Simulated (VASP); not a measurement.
Data:

```yaml
crystal:
  lattice:
    - [0.00000, 2.19000, 2.19000]
    - [2.19000, 0.00000, 2.19000]
    - [2.19000, 2.19000, 0.00000]
  atoms:
    - { symbol: Al, position: [0.00000, 0.00000, 0.00000] }
    - { symbol: N, position: [0.25000, 0.25000, 0.25000] }
```

Level of theory: eigenvalue-self-consistent GW0 on PBE orbitals, VASP's PBE PAW potentials (set 64) (plane waves; VASP). Run with PREC = Normal, 500 eV cut-off, 4×4×4 Γ-centred mesh, Gaussian smearing of 0.010 eV, potentials Al_GW N_GW_new.

The mesh is coarse and the basis finite, so the quasiparticle values are not converged.

### Question
The job: AlN (zinc blende), 2 atoms, evGW0@PBE, GW step (160 bands, 64 frequency points, 200 eV response cut-off, 4 iterations), 500 eV, 4×4×4 Γ-centred mesh. Roughly how much core time does it take on a busy server core?

### Answer
About 8 core-minutes (one run on a shared machine, a rough figure). It had 8 irreducible k-points, 160 bands, up to 544 plane waves and 4 GW iterations.

The compound is AlN in the zinc blende structure, a metastable form; wurtzite is the usual one. The cell was not relaxed at this level. The k-mesh is coarse (spacing up to 0.62 per Å, 2π included), so the numbers may not be converged in it.
